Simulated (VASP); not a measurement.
Wanted: the native input for a VASP 6.6.1 run.

- Task: single point
- Functional: PBE
- Potentials or basis: VASP PAW PBE potentials, release 64 (Rb_sv, Cs_sv, Sn_d, As)
- Cutoff: 520 eV
- k mesh: 3 × 2 × 2
- Occupations: gaussian, width 0.1 eV
- Spin: no spin polarisation
- Dipole correction: no
- Further INCAR settings: ALGO = Fast; EDIFF = 1e-06; NBANDS = 53

The structure of CsRb3Sn2As4 (a cell with a defect) lies in POSCAR:

```
CsRb3Sn2As4
1.0
   -0.0713520000      0.1398720000      6.9942150000
    7.0320300000     -3.4938430000      3.3501990000
    7.3318910000      3.9222290000     -3.4938280000
Rb Cs Sn As
3 1 2 4
Direct
    0.3671687354     -0.0019907857      0.7108207812
    0.6438845505      0.9775024910      0.3147120721
    0.8200105395      0.3328155044      0.9581780172
    0.1904258214      0.6755530252      0.0411454731
    0.2022814074      0.5173567644      0.4650176735
    0.7841669778      0.4918357045      0.4942280856
    0.3510016618      0.7763519268      0.4570295209
    0.7024636901      0.1980767138      0.6206975520
    0.1524478764      0.4549369321      0.7787016073
    0.7992228001      0.5940383355      0.1918087365
```

The cell was built by a generator and needn't be a form met in nature.

These files were run (other wordings do the same):

INCAR

```
PREC     = Accurate       # precision mode
ENCUT    = 520            # plane-wave cutoff, eV
EDIFF    = 1E-6           # SCF threshold, eV
ISMEAR   = 0              # smearing method
SIGMA    = 0.1            # smearing width, eV
LREAL    = F              # projectors in reciprocal space
LASPH    = T              # aspherical terms in the spheres
NELM     = 100            # most SCF steps
ALGO     = Fast           # electronic algorithm
ISIF     = 2              # what is computed and relaxed
LWAVE    = F              # write WAVECAR
LCHARG   = F              # write CHGCAR
GGA      = PE             # functional
NBANDS   = 53             # bands
```

KPOINTS

```
Automatic mesh
0
Gamma
  3 2 2
```

Potentials or basis: VASP PAW PBE potentials, release 64 (Rb_sv, Cs_sv, Sn_d, As).

The run is started by

```console
$ cat potpaw_PBE.64/Rb_sv/POTCAR potpaw_PBE.64/Cs_sv/POTCAR potpaw_PBE.64/Sn_d/POTCAR potpaw_PBE.64/As/POTCAR > POTCAR
$ mpirun -np 1 vasp_std > vasp.out
```

Results of the run:

| Quantity | Value |
| --- | --- |
| Pressure | 0.3 GPa |
| Largest force | 2.780 eV/Å |
| Band gap on the k mesh | 0.55 eV, direct |

Caveat: the k mesh is coarse (spacing up to 0.48 Å⁻¹), so the values aren't converged; spin-orbit coupling is left out, which moves the levels of the heavy elements.

Run time: 10 min on 1 thread of Intel(R) Xeon(R) Platinum 8488C (Sapphire Rapids), with other jobs on the host, peak memory 0.63 GiB.
